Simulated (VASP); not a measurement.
Input:

```xyz
4
Lattice="4.0012 0.0000 0.0000 0.0000 4.0012 0.0000 0.0000 0.0000 4.2295" Properties=species:S:1:pos:R:3 pbc="T T T"
Pb     2.0006     0.0000     3.0674
Pb     0.0000     2.0006     1.1621
O      2.0006     2.0006     0.0000
O      0.0000     0.0000     0.0000
```

Calculation: PBE GGA, VASP's PBE PAW potentials (set 64) (plane waves; VASP). Settings: 620 eV cut-off, 6×6×5 Γ-centred mesh, Gaussian smearing of 0.050 eV, potentials Pb_d O.

Energy and stress use the plane-wave basis of the starting cell. Without a dispersion term in the relaxation, distances and binding between the weakly bound layers, chains or molecules are unreliable, and so is what depends on them.

Task: The ions, cell shape and volume at an external pressure of 20.0 GPa are relaxed. Give the cell that the relaxation ends in.

Result: 
```xyz
4
Lattice="4.0207 0.0000 0.0000 0.0000 4.0207 0.0000 0.0000 0.0000 3.7518" Properties=species:S:1:pos:R:3 pbc="T T T"
Pb     2.0103     0.0000     2.6273
Pb     0.0000     2.0103     1.1244
O      2.0103     2.0103     0.0000
O      0.0000     0.0000     0.0000
```
Space group P4/nmm (129), at a tolerance of 0.03 Å.

Task: How do energy and volume change from the first to the last step?

Result: The energy (σ→0) changes by +160.0 meV/atom and the volume by -10.4 %, in 15 ionic steps.

| step | E(σ→0) (eV) | max force (eV/Å) | pressure (GPa) | volume (Å³) |
|---|---|---|---|---|
| 1 | -21.0233 | 0.007 | 10.12 | 67.71 |
| 2 | -19.6929 | 2.127 | 37.21 | 57.99 |
| 3 | -20.6232 | 0.821 | 19.80 | 63.34 |
| 4 | -20.5558 | 0.328 | 19.84 | 62.45 |
| 5 | -20.4779 | 0.068 | 20.05 | 61.74 |
| 6 | -20.4694 | 0.039 | 20.09 | 61.58 |
| 7 | -20.4225 | 0.047 | 20.42 | 61.02 |
| 8 | -20.2337 | 0.194 | 22.03 | 59.58 |
| 9 | -20.3563 | 0.136 | 20.99 | 60.45 |
| 10 | -20.5317 | 0.311 | 15.61 | 62.04 |
| 11 | -20.3957 | 0.044 | 19.91 | 60.75 |
| 12 | -20.3949 | 0.046 | 19.91 | 60.75 |
| 13 | -20.3760 | 0.091 | 20.44 | 60.60 |
| 14 | -20.3942 | 0.047 | 19.97 | 60.74 |
| 15 | -20.3831 | 0.003 | 20.04 | 60.65 |

The compound is PbO in the litharge structure. This run relaxes it under an external pressure of 20 GPa. Symmetry was kept, so distortions that lower it aren't found.
